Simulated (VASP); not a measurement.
# B3As4 (P-62m) in VASP: notebook, part 2 of 2

VASP 6.6.1. Earlier steps stand in the parts before.

## Step 3: Single point, PBE

This run uses another cell than the first one, of 16.10 Å³/atom.

INCAR reads:

```
  PREC = Accurate
  ENCUT = 500
  EDIFF = 1E-6
  ISMEAR = 0
  SIGMA = 0.2
  LREAL = False
  LASPH = True
  NELM = 120
  ALGO = Normal
  ISIF = 2
  LWAVE = False
  LCHARG = False
  GGA = PE
  NBANDS = 24
  GGA_COMPAT = False
```

KPOINTS reads:

```
Automatic mesh
0
Gamma
  3 3 4
```

POSCAR reads:

```
B3As4
1.0
    6.7590699165      0.0000000000      0.0000000000
   -3.3795349582      5.8535262536      0.0000000000
    0.0000000000      0.0000000000      2.8491283946
B As
3 4
Direct
    0.2933243841      0.0000000000      0.0000000000
    0.0000000000      0.2933243841      0.0000000000
    0.7066756159      0.7066756159      0.0000000000
    0.0000000000      0.0000000000      0.0000000000
    0.5855991454      0.0000000000      0.0000000000
    0.0000000000      0.5855991454      0.0000000000
    0.4144008546      0.4144008546      0.0000000000
```

Potentials or basis: VASP PAW PBE potentials, release 64 (B, As).

On the command line:

```console
$ cat potpaw_PBE.64/B/POTCAR potpaw_PBE.64/As/POTCAR > POTCAR
$ mpirun -np 1 vasp_std > vasp.out
```

OUTCAR:

```text
PREC = Accurate
   ENCUT = 500
   EDIFF = 1E-6
   ISMEAR = 0
   LREAL = False
   LASPH = True
   NELM = 120
   ISIF = 2
   GGA = PE

 ion  position               nearest neighbor table
   1  0.293  0.000  0.000-   5 1.98   4 1.98   7 2.49   6 2.49
   2  0.000  0.293  0.000-   6 1.98   4 1.98   5 2.49   7 2.49
   3  0.707  0.707  0.000-   7 1.98   4 1.98   5 2.49   6 2.49
   4  0.000  0.000  0.000-   2 1.98   3 1.98   1 1.98   6 2.80   7 2.80   5 2.80
   5  0.586  0.000  0.000-   1 1.98   3 2.49   2 2.49   4 2.80
   6  0.000  0.586  0.000-   2 1.98   1 2.49   3 2.49   4 2.80
   7  0.414  0.414  0.000-   3 1.98   1 2.49   2 2.49   4 2.80

  LATTYP: Found a hexagonal cell.
 ALAT       =     6.7590699165
 C/A-ratio  =     0.4215266937

  Lattice vectors:

 A1 = (   6.7590699165,   0.0000000000,   0.0000000000)
 A2 = (  -3.3795349582,   5.8535262536,   0.0000000000)
 A3 = (   0.0000000000,   0.0000000000,   2.8491283946)

Analysis of symmetry for initial positions (statically):
=====================================================================
 Subroutine PRICEL returns:
 Original cell was already a primitive cell.

 Routine SETGRP: Setting up the symmetry group for a
 hexagonal supercell.

 Subroutine GETGRP returns: Found 12 space group operations
 (whereof 12 operations were pure point group operations)
 out of a pool of 24 trial point group operations.

The static configuration has the point symmetry D_3h.

Analysis of symmetry for dynamics (positions and initial velocities):
=====================================================================
 Subroutine PRICEL returns:
 Original cell was already a primitive cell.

 Routine SETGRP: Setting up the symmetry group for a
 hexagonal supercell.

 Subroutine GETGRP returns: Found 12 space group operations
 (whereof 12 operations were pure point group operations)
 out of a pool of 24 trial point group operations.

The dynamic configuration has the point symmetry D_3h.

 Subroutine INISYM returns: Found 12 space group operations
 (whereof 12 operations are pure point group operations),
 and found     1 'primitive' translations

----------------------------------------------------------------------------------------

                                     Primitive cell

  volume of cell :     112.7240

  direct lattice vectors                    reciprocal lattice vectors
     6.759069916  0.000000000  0.000000000     0.147949350  0.085418597  0.000000000
    -3.379534958  5.853526254  0.000000000     0.000000000  0.170837194  0.000000000
     0.000000000  0.000000000  2.849128395     0.000000000  0.000000000  0.350984533

  length of vectors
     6.759069916  6.759069916  2.849128395     0.170837194  0.170837194  0.350984533

  position of ions in fractional coordinates (direct lattice)
     0.293324384  0.000000000  0.000000000
     0.000000000  0.293324384  0.000000000
     0.706675616  0.706675616  0.000000000
     0.000000000  0.000000000  0.000000000
     0.585599145  0.000000000  0.000000000
     0.000000000  0.585599145  0.000000000
     0.414400855  0.414400855  0.000000000

  ion indices of the primitive-cell ions
   primitive index   ion index
                 1           1
[... 37 lines left out ...]
  0.333333  0.333333  0.000000      2.000000
  0.000000  0.000000  0.250000      2.000000
  0.333333 -0.000000  0.250000     12.000000
  0.333333  0.333333  0.250000      4.000000
  0.000000  0.000000  0.500000      1.000000
  0.333333 -0.000000  0.500000      6.000000
  0.333333  0.333333  0.500000      2.000000
   k-points           NKPTS =      9   k-points in BZ     NKDIM =      9   number of bands    NBANDS=     24
   number of dos      NEDOS =    301   number of ions     NIONS =      7
   total plane-waves  NPLWV =  60000
   dimension x,y,z NGX =    50 NGY =   50 NGZ =   24
   dimension x,y,z NGXF=   100 NGYF=  100 NGZF=   48
   ions per type =               3   4
   NGX,Y,Z   is equivalent  to a cutoff of  12.30, 12.30, 14.00 a.u.
   NGXF,Y,Z  is equivalent  to a cutoff of  24.60, 24.60, 28.01 a.u.
 SYSTEM =  unknown system
   PREC   = accura    normal or accurate (medium, high low for compatibility)
   ISTART =      0    job   : 0-new  1-cont  2-samecut
   ICHARG =      2    charge: 1-file 2-atom 10-const
   ISPIN  =      1    spin polarized calculation?
   LNONCOLLINEAR =      F non collinear calculations
   LSORBIT =      F    spin-orbit coupling
   LASPH  =      T    aspherical Exc in radial PAW
   ENCUT  =  500.0 eV  36.75 Ry    6.06 a.u.  12.32 12.32  5.19*2*pi/ulx,y,z
   NELM   =    120;   NELMIN=  2; NELMDL= -5     # of ELM steps
   EDIFF  = 0.1E-05   stopping-criterion for ELM
   LREAL  =      F    real-space projection
   EDIFFG = 0.1E-04   stopping-criterion for IOM
   NSW    =      0    number of steps for IOM
   IBRION =     -1    ionic relax: 0-MD 1-quasi-New 2-CG
   NFREE  =      0    steps in history (QN), initial steepest desc. (CG)
   ISIF   =      2    stress and relaxation
   ISYM   =      2    0-nonsym 1-usesym 2-fastsym
   POTIM  = 0.5000    time-step for ionic-motion
   TEBEG  =    0.0;   TEEND  =   0.0 temperature during run
   PSTRESS=    0.0 pullay stress
   NELECT =      29.0000    total number of electrons
   NUPDOWN=      -1.0000    fix difference up-down
   EMIN   =  10.00;   EMAX   =-10.00  energy-range for DOS
   EFERMI =   0.00;   METHOD = LEGACY
   ISMEAR =     0;   SIGMA  =   0.20  broadening in eV -4-tet -1-fermi 0-gaus
   EFERMI_NEDOS =   21; number of points for ismear=-14 and -15
   IALGO  =     38    algorithm
   IMIX   =      4    mixing-type and parameters
     AMIX     =   0.40;   BMIX     =  1.00
     AMIX_MAG =   1.60;   BMIX_MAG =  1.00
  volume/ion in A,a.u.               =      16.10       108.67
  Fermi-wavevector in a.u.,A,eV,Ry     =   1.041203  1.967588 14.750120  1.084103
  Thomas-Fermi vector in A             =   2.175813
   LORBIT       =      0    0 simple, 1 ext, 2 COOP (PROOUT), +10 PAW based schemes
   GGA     = PE    functional components
   LHFCALC =     F    Hartree Fock is set to
   AEXX    =    0.0000 exact exchange contribution
   IVDW    =     0    specifies the selected vdW correction
   LEPSILON=     F    determine dielectric tensor
   LRPA    =     F    only Hartree local field effects (RPA)
 non-spin polarized calculation
 Gauss-broadening in eV      SIGMA  =   0.20
  energy-cutoff  :      500.00
  volume of cell :      112.72
 maximum number of plane-waves:      2890
 NGX is ok and might be reduce to    50
   NGX = 25   NGY = 25   NGZ = 11

 number of electron      29.0000001 magnetization

 Free energy of the ion-electron system (eV)
  ---------------------------------------------------
  ext. energy  EPLUGINS =         0.00000000
  ---------------------------------------------------
  free energy    TOTEN  =       -31.75096627 eV

  energy without entropy =      -31.66616764  energy(sigma->0) =      -31.70856696

 E-fermi :   4.8221     XC(G=0): -10.2127

 val. band max:        4.7686214231   @ k =   0.0000   0.0000   0.2500
 cond. band min:       4.8753642169   @ k =   0.3333  -0.0000   0.5000
 fundamental gap:      0.1067427938
 Fermi energy:         4.8221061199

 k-point     1 :       0.0000    0.0000    0.0000
  band No.  band energies     occupation
      1     -10.1557      2.00000
      2      -7.2143      2.00000
      3      -7.0345      2.00000
      4      -7.0345      2.00000
      5      -4.6227      2.00000
      6      -4.6227      2.00000
[... 232 lines left out ...]
     23      10.1840      0.00000
     24      10.2911      0.00000

------------------------ aborting loop because EDIFF is reached ----------------------------------------

  FORCE on cell =-STRESS in cart. coord.  units (eV):
  Direction    XX          YY          ZZ          XY          YZ          ZX
  --------------------------------------------------------------------------------------
  -------------------------------------------------------------------------------------
  Total        0.7414596      0.7414596     -0.1044404      0.0000000      0.0000000      0.0000000
  in kB       10.5385663     10.5385663     -1.4844391      0.0000000      0.0000000      0.0000000
  external PRESSURE =       6.5308978 kB  Pullay stress =       0.0000000 kB

 VOLUME and BASIS-vectors are now :
 -----------------------------------------------------------------------------
  energy-cutoff  :      500.00
  volume of cell :      112.72
      direct lattice vectors                 reciprocal lattice vectors
     6.759069916  0.000000000  0.000000000     0.147949350  0.085418597  0.000000000
    -3.379534958  5.853526254  0.000000000     0.000000000  0.170837194  0.000000000
     0.000000000  0.000000000  2.849128395     0.000000000  0.000000000  0.350984533

 POSITION                                       TOTAL-FORCE (eV/Angst)
 -----------------------------------------------------------------------------------
      1.98260      0.00000      0.00000        -0.005344     -0.000000     -0.000000
     -0.99130      1.71698      0.00000         0.002672     -0.004628     -0.000000
      2.38823      4.13654      0.00000         0.002672      0.004628      0.000000
      0.00000      0.00000      0.00000        -0.000000     -0.000000     -0.000000
      3.95811      0.00000      0.00000         0.035333     -0.000000      0.000000
     -1.97905      3.42782      0.00000        -0.017667      0.030600     -0.000000
      1.40048      2.42571      0.00000        -0.017667     -0.030600     -0.000000
 -----------------------------------------------------------------------------------
    total drift:                               -0.000000     -0.000000      0.000000

  FREE ENERGIE OF THE ION-ELECTRON SYSTEM (eV)
  ---------------------------------------------------
  free  energy   TOTEN  =       -31.7509662748 eV

  energy  without entropy=      -31.6661676447  energy(sigma->0) =      -31.70856696
```

Run time: 40 s. Hardware: 1 thread of Intel Xeon 8481C, shared host; peak memory 0.23 GiB.

What came out:

```yaml
Free_energy: -31.7510 eV
Pressure: 0.7 GPa
Largest_force: 0.035 eV/Å
Band_gap_on_the_k_mesh: zero (an odd number of electrons rules out a gap without spin polarisation)
```

Forces in eV/Å, atoms in the order of the input:
```
B   -0.005  0.000  0.000
B    0.003 -0.005  0.000
B    0.003  0.005  0.000
As   0.000  0.000  0.000
As   0.035  0.000  0.000
As  -0.018  0.031  0.000
As  -0.018 -0.031  0.000
```

Caveat: the k points lie up to 0.55 Å⁻¹ apart, too coarse for converged energies and pressures of a metal; an odd number of electrons without spin polarisation forces a metal; a magnetic or distorted state may lie lower.

The gap in the log of VASP goes by the Fermi energy; the results here count the filled bands.